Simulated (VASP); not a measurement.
A convergence study with VASP on CuI (space group no. 216 when undisturbed): a few settings are varied, all else stays as given below, so the limit is that of these other settings. One atom is moved off its site, so that forces are finite.

```yaml
crystal:
  lattice:
    - [0.00000, 3.04013, 3.04013]
    - [3.04013, 0.00000, 3.04013]
    - [3.04013, 3.04013, 0.00000]
  atoms:
    - { symbol: Cu, position: [0.00475, 0.00475, 0.00475] }
    - { symbol: I, position: [0.25000, 0.25000, 0.25000] }
```

These are PBEsol GGA, VASP's PBE PAW potentials (set 64) (plane waves; VASP) values and carry that method's errors. The last row used: 300 eV cut-off, 7×7×7 Γ-centred mesh, Fermi-Dirac smearing of 0.050 eV, potentials Cu I.

Unless said otherwise, spin-orbit coupling is left out, though it shifts the bands of the heavy elements here. Gaps are read on the run's mesh, which can miss a band edge.

```csv
setting,E (eV/atom),pressure (GPa),gap on the mesh (eV),irreducible k-points
EDIFF = 1E-01,-3.1427,-23.71,0.888,44
EDIFF = 1E-02,-3.1439,-22.80,0.890,44
EDIFF = 1E-03,-3.1415,-6.32,0.976,44
EDIFF = 1E-04,-3.1415,-5.96,0.976,44
EDIFF = 1E-05,-3.1414,-2.90,0.995,44
EDIFF = 1E-06,-3.1414,-3.17,0.994,44
EDIFF = 1E-07,-3.1414,-3.25,0.993,44
EDIFF = 1E-08,-3.1414,-3.25,0.993,44
EDIFF = 1E-10,-3.1414,-3.24,0.993,44
EDIFF = 1E-12,-3.1414,-3.24,0.993,44
```

The energy settles at far looser thresholds than the pressure, which is still off by gigapascals at EDIFF = 1E-04.

Left out are rungs that failed or repeat a setting and relaxations that didn't move; long series are thinned to 24 rows.

The structure is a typed CuI crystal (space group no. 216). The cell was not relaxed at this level, it is distorted from the ideal structure.
